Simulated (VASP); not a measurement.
# ThCoSi (P-6m2) in VASP: single point with PBEsol

Aim: the single point of ThCoSi with PBEsol.

All numbers are computed with VASP 6.6.1; they aren't measurements. Logs are shortened: lines on timing, memory, paths and dates and some standing lists are left out, and cuts for length are marked.

## Step 1: Starting point

Symmetry: P-6m2, No. 187, hexagonal system. Conventional cell: a = 3.992 Å, b = 3.992 Å, c = 4.060 Å, α = 90.00°, β = 90.00°, γ = 120.00°. Around Th (site symmetry -6m2) lie 6 Co at 3.07 Å and 6 Si at 3.07 Å. Co (site symmetry -6m2) is surrounded by 3 Si at 2.30 Å. Si (site symmetry -6m2) is surrounded by 3 Co at 2.30 Å.

The cell comes from a database or a generator and needn't be the stable form of this composition.

## Step 2: Single point, PBEsol, collinear spin, typed start

Input file INCAR:

```
SYSTEM = ThCoSi
ALGO = Normal ; EDIFF = 1E-6
ENCUT = 520 ; GGA = PS
ISIF = 2 ; ISMEAR = 0
ISPIN = 2 ; LASPH = .TRUE.
LCHARG = .FALSE. ; LMAXMIX = 6
LORBIT = 11 ; LREAL = .FALSE.
LWAVE = .FALSE. ; MAGMOM = 0 0.35 0
NBANDS = 24 ; NELM = 150
PREC = Accurate ; SIGMA = 0.05
```

Input file KPOINTS:

```
k-points
0
G
  10 10 8
  0 0 0
```

Input file POSCAR:

```
ThCoSi
1.0
    3.9921549707      0.0000000000      0.0000000000
   -1.9960774853      3.4573076205      0.0000000000
    0.0000000000      0.0000000000      4.0599440370
Th Co Si
1 1 1
Direct
    0.0000000000      0.0000000000      0.0000000000
    0.6666666667      0.3333333333      0.5000000000
    0.3333333333      0.6666666667      0.5000000000
```

Potentials or basis: VASP PAW PBE potentials, release 64 (Th, Co, Si).

The run is started by

```console
$ cat potpaw_PBE.64/Th/POTCAR potpaw_PBE.64/Co/POTCAR potpaw_PBE.64/Si/POTCAR > POTCAR
$ mpirun -np 1 vasp_std > vasp.out
```

OUTCAR:

```text
SYSTEM = ThCoSi
   EDIFF = 1E-6
   ENCUT = 520
   GGA = PS
   ISIF = 2
   ISMEAR = 0
   ISPIN = 2
   LASPH = .TRUE.
   LORBIT = 11
   LREAL = .FALSE.
   NELM = 150
   PREC = Accurate

 ion  position               nearest neighbor table
   1  0.000  0.000  0.000-   2 3.07   3 3.07   2 3.07   3 3.07   2 3.07   2 3.07   3 3.07   3 3.07
                             2 3.07   2 3.07   3 3.07   3 3.07
   2  0.667  0.333  0.500-   3 2.30   3 2.30   3 2.30   1 3.07   1 3.07   1 3.07   1 3.07   1 3.07
                             1 3.07
   3  0.333  0.667  0.500-   2 2.30   2 2.30   2 2.30   1 3.07   1 3.07   1 3.07   1 3.07   1 3.07
                             1 3.07

  LATTYP: Found a hexagonal cell.
 ALAT       =     3.9921549707
 C/A-ratio  =     1.0169805698

  Lattice vectors:

 A1 = (   3.9921549707,   0.0000000000,   0.0000000000)
 A2 = (  -1.9960774853,   3.4573076205,   0.0000000000)
 A3 = (   0.0000000000,   0.0000000000,   4.0599440370)

Analysis of symmetry for initial positions (statically):
=====================================================================
 Subroutine PRICEL returns:
 Original cell was already a primitive cell.

 Routine SETGRP: Setting up the symmetry group for a
 hexagonal supercell.

 Subroutine GETGRP returns: Found 12 space group operations
 (whereof 12 operations were pure point group operations)
 out of a pool of 24 trial point group operations.

The static configuration has the point symmetry D_3h.

Analysis of symmetry for dynamics (positions and initial velocities):
=====================================================================
 Subroutine PRICEL returns:
 Original cell was already a primitive cell.

 Routine SETGRP: Setting up the symmetry group for a
 hexagonal supercell.

 Subroutine GETGRP returns: Found 12 space group operations
 (whereof 12 operations were pure point group operations)
 out of a pool of 24 trial point group operations.

The dynamic configuration has the point symmetry D_3h.

Analysis of structural, dynamic, and magnetic symmetry:
=====================================================================
 Subroutine PRICEL returns:
 Original cell was already a primitive cell.

 Routine SETGRP: Setting up the symmetry group for a
 hexagonal supercell.

 Subroutine GETGRP returns: Found 12 space group operations
 (whereof 12 operations were pure point group operations)
 out of a pool of 24 trial point group operations.

The overall configuration has the point symmetry D_3h.

 Subroutine INISYM returns: Found 12 space group operations
 (whereof 12 operations are pure point group operations),
 and found     1 'primitive' translations

----------------------------------------------------------------------------------------

                                     Primitive cell

  volume of cell :      56.0358

  direct lattice vectors                    reciprocal lattice vectors
     3.992154971  0.000000000  0.000000000     0.250491278  0.144621207  0.000000000
    -1.996077485  3.457307620  0.000000000     0.000000000  0.289242413  0.000000000
     0.000000000  0.000000000  4.059944037     0.000000000  0.000000000  0.246308814

  length of vectors
     3.992154971  3.992154971  4.059944037     0.289242413  0.289242413  0.246308814

  position of ions in fractional coordinates (direct lattice)
     0.000000000  0.000000000  0.000000000
     0.666666667  0.333333333  0.500000000
     0.333333333  0.666666667  0.500000000

  ion indices of the primitive-cell ions
   primitive index   ion index
                 1           1
                 2           2
                 3           3

----------------------------------------------------------------------------------------

 KPOINTS: k-points

Automatic generation of k-mesh.
 Grid dimensions read from file:
 generate k-points for:   10   10    8

 Generating k-lattice:

  Cartesian coordinates                     Fractional coordinates (reciprocal lattice)
     0.025049128  0.014462121  0.000000000     0.100000000  0.000000000  0.000000000
     0.000000000  0.028924241  0.000000000     0.000000000  0.100000000  0.000000000
     0.000000000  0.000000000  0.030788602     0.000000000  0.000000000  0.125000000

  Length of vectors
     0.028924241  0.028924241  0.030788602

  Shift w.r.t. Gamma in fractional coordinates (k-lattice)
     0.000000000  0.000000000  0.000000000

 Subroutine IBZKPT returns following result:
 ===========================================

 Found     70 irreducible k-points:

 Following reciprocal coordinates:
            Coordinates               Weight
  0.000000  0.000000  0.000000      1.000000
  0.100000  0.000000  0.000000      6.000000
  0.200000  0.000000  0.000000      6.000000
  0.300000  0.000000  0.000000      6.000000
  0.400000  0.000000  0.000000      6.000000
  0.500000  0.000000  0.000000      3.000000
[... 16 lines left out ...]
  0.300000  0.100000  0.125000     24.000000
  0.400000  0.100000  0.125000     24.000000
 [... further k-points ...]
   k-points           NKPTS =     70   k-points in BZ     NKDIM =     70   number of bands    NBANDS=     24
   number of dos      NEDOS =    301   number of ions     NIONS =      3
   total plane-waves  NPLWV =  27000
   dimension x,y,z NGX =    30 NGY =   30 NGZ =   30
   dimension x,y,z NGXF=    60 NGYF=   60 NGZF=   60
   ions per type =               1   1   1
   NGX,Y,Z   is equivalent  to a cutoff of  12.49, 12.49, 12.28 a.u.
   NGXF,Y,Z  is equivalent  to a cutoff of  24.99, 24.99, 24.57 a.u.
 SYSTEM =  ThCoSi
   PREC   = accura    normal or accurate (medium, high low for compatibility)
   ISTART =      0    job   : 0-new  1-cont  2-samecut
   ICHARG =      2    charge: 1-file 2-atom 10-const
   ISPIN  =      2    spin polarized calculation?
   LNONCOLLINEAR =      F non collinear calculations
   LSORBIT =      F    spin-orbit coupling
   LASPH  =      T    aspherical Exc in radial PAW
   ENCUT  =  520.0 eV  38.22 Ry    6.18 a.u.   7.42  7.42  7.55*2*pi/ulx,y,z
   NELM   =    150;   NELMIN=  2; NELMDL= -5     # of ELM steps
   EDIFF  = 0.1E-05   stopping-criterion for ELM
   LREAL  =      F    real-space projection
   EDIFFG = 0.1E-04   stopping-criterion for IOM
   NSW    =      0    number of steps for IOM
   IBRION =     -1    ionic relax: 0-MD 1-quasi-New 2-CG
   NFREE  =      0    steps in history (QN), initial steepest desc. (CG)
   ISIF   =      2    stress and relaxation
   ISYM   =      2    0-nonsym 1-usesym 2-fastsym
   POTIM  = 0.5000    time-step for ionic-motion
   TEBEG  =    0.0;   TEEND  =   0.0 temperature during run
   PSTRESS=    0.0 pullay stress
   NELECT =      25.0000    total number of electrons
   NUPDOWN=      -1.0000    fix difference up-down
   EMIN   =  10.00;   EMAX   =-10.00  energy-range for DOS
   EFERMI =   0.00;   METHOD = LEGACY
   ISMEAR =     0;   SIGMA  =   0.05  broadening in eV -4-tet -1-fermi 0-gaus
   EFERMI_NEDOS =   21; number of points for ismear=-14 and -15
   IALGO  =     38    algorithm
   IMIX   =      4    mixing-type and parameters
     AMIX     =   0.40;   BMIX     =  1.00
     AMIX_MAG =   1.60;   BMIX_MAG =  1.00
  volume/ion in A,a.u.               =      18.68       126.05
  Fermi-wavevector in a.u.,A,eV,Ry     =   1.250930  2.363915 21.290749  1.564826
  Thomas-Fermi vector in A             =   2.384901
   LORBIT       =     11    0 simple, 1 ext, 2 COOP (PROOUT), +10 PAW based schemes
   GGA     = PS    functional components
   LHFCALC =     F    Hartree Fock is set to
   AEXX    =    0.0000 exact exchange contribution
   IVDW    =     0    specifies the selected vdW correction
   LEPSILON=     F    determine dielectric tensor
   LRPA    =     F    only Hartree local field effects (RPA)
 spin polarized calculation
 Gauss-broadening in eV      SIGMA  =   0.05
  energy-cutoff  :      520.00
  volume of cell :       56.04
 maximum number of plane-waves:      1533
 NGX is ok and might be reduce to    30
   NGX = 15   NGY = 15   NGZ = 15

 number of electron      25.0000005 magnetization       0.0024006

 Free energy of the ion-electron system (eV)
  ---------------------------------------------------
  ext. energy  EPLUGINS =         0.00000000
  ---------------------------------------------------
  free energy    TOTEN  =       -23.63327986 eV

  energy without entropy =      -23.62758245  energy(sigma->0) =      -23.63043115

 E-fermi :   8.5004     XC(G=0): -11.6185

 val. band max:        8.4842027763   @ k =   0.5000   0.0000   0.2500
 cond. band min:       8.5218798267   @ k =   0.2000   0.1000   0.3750
 fundamental gap:      0.0376770504
 Fermi energy:         8.5003532716

 spin component 1

 k-point     1 :       0.0000    0.0000    0.0000
  band No.  band energies     occupation
      1     -30.5156      1.00000
      2      -8.4143      1.00000
      3      -8.2174      1.00000
      4      -8.2174      1.00000
      5      -0.9626      1.00000
      6       5.5492      1.00000
[... 637 lines left out ...]
     23      13.7508      0.00000
     24      14.0781      0.00000

 [... further k-points ...]

 spin component 2

 k-point     1 :       0.0000    0.0000    0.0000
  band No.  band energies     occupation
      1     -30.5155      1.00000
      2      -8.4142      1.00000
      3      -8.2173      1.00000
      4      -8.2173      1.00000
      5      -0.9622      1.00000
      6       5.5497      1.00000
[... 637 lines left out ...]
     23      13.7510      0.00000
     24      14.0784      0.00000

 [... further k-points ...]

------------------------ aborting loop because EDIFF is reached ----------------------------------------

  FORCE on cell =-STRESS in cart. coord.  units (eV):
  Direction    XX          YY          ZZ          XY          YZ          ZX
  --------------------------------------------------------------------------------------
  -------------------------------------------------------------------------------------
  Total        0.0047114      0.0047114     -0.0183364      0.0000000      0.0000000      0.0000000
  in kB        0.1347073      0.1347073     -0.5242755      0.0000000      0.0000000      0.0000000
  external PRESSURE =      -0.0849536 kB  Pullay stress =       0.0000000 kB

 VOLUME and BASIS-vectors are now :
 -----------------------------------------------------------------------------
  energy-cutoff  :      520.00
  volume of cell :       56.04
      direct lattice vectors                 reciprocal lattice vectors
     3.992154971  0.000000000  0.000000000     0.250491278  0.144621207  0.000000000
    -1.996077485  3.457307620  0.000000000     0.000000000  0.289242413  0.000000000
     0.000000000  0.000000000  4.059944037     0.000000000  0.000000000  0.246308814

 POSITION                                       TOTAL-FORCE (eV/Angst)
 -----------------------------------------------------------------------------------
      0.00000      0.00000      0.00000        -0.000000      0.000000      0.000000
      1.99608      1.15244      2.02997        -0.000000      0.000000      0.000000
     -0.00000      2.30487      2.02997         0.000000      0.000000      0.000000
 -----------------------------------------------------------------------------------
    total drift:                               -0.000002      0.000001      0.000000

  FREE ENERGIE OF THE ION-ELECTRON SYSTEM (eV)
  ---------------------------------------------------
  free  energy   TOTEN  =       -23.6332798604 eV

  energy  without entropy=      -23.6275824460  energy(sigma->0) =      -23.63043115

 total charge

# of ion       s       p       d       f       tot
--------------------------------------------------
    1        2.138   5.820   1.086   0.382   9.426
    2        0.522   0.463   7.450   0.000   8.435
    3        0.774   0.948   0.000   0.000   1.722
--------------------------------------------------
tot          3.434   7.231   8.537   0.382  19.583

 magnetization (x)

# of ion       s       p       d       f       tot
--------------------------------------------------
    1       -0.000   0.000   0.000   0.000   0.000
    2        0.000   0.000   0.002   0.000   0.002
    3        0.000   0.000   0.000   0.000   0.000
--------------------------------------------------
tot          0.000   0.000   0.002   0.000   0.002
```

Wall time 4.2 min (1 thread of Intel Xeon Platinum 8259CL at 2.50GHz (Skylake/Cascade Lake), shared host); peak memory 0.33 GiB.

What came out:

* Free energy: -23.6333 eV
* Pressure: 0.0 GPa
* Band gap on the k mesh: none (metal or under the smearing width)
* Net moment: 0.00 μB per cell
* Valence electrons inside the program's atomic spheres: Th 9.43; Co 8.44; Si 1.72

Levels at points of the mesh, in eV from the Fermi level:
Spin up:
| k point | band 8 | band 9 | band 10 | band 11 | band 12 | band 13 | band 14 | band 15 | band 16 | band 17 |
| --- | --- | --- | --- | --- | --- | --- | --- | --- | --- | --- |
| (0.00, 0.00, 0.00) | -2.91 | -1.40 | -1.40 | -0.08 | -0.08 | 0.19 | 0.19 | 1.98 | 2.69 | 2.69 |
| (0.50, 0.00, 0.00) | -2.39 | -1.82 | -1.65 | -1.42 | -0.08 | 0.08 | 0.54 | 1.76 | 2.45 | 2.52 |
| (0.00, 0.00, 0.50) | -3.13 | -1.76 | -1.76 | -0.96 | 1.05 | 1.05 | 1.26 | 2.22 | 2.22 | 2.36 |
| (0.50, 0.00, 0.50) | -2.31 | -1.31 | -1.26 | -1.18 | -0.83 | -0.50 | 0.78 | 2.38 | 2.54 | 2.88 |
Spin down:
```tsv
k point	band 9	band 10	band 11	band 12	band 13	band 14	band 15	band 16
(0.00, 0.00, 0.00)	-1.40	-1.40	-0.08	-0.08	0.19	0.19	1.98	2.69
(0.50, 0.00, 0.00)	-1.82	-1.65	-1.42	-0.08	0.08	0.55	1.76	2.45
(0.00, 0.00, 0.50)	-1.76	-1.76	-0.96	1.05	1.05	1.26	2.22	2.22
(0.50, 0.00, 0.50)	-1.31	-1.26	-1.18	-0.83	-0.49	0.78	2.38	2.54
```

Caveat: the PAW data sets were made with another functional, which shifts forces and pressure a little; spin-orbit coupling is left out, which moves the levels of the heavy elements.
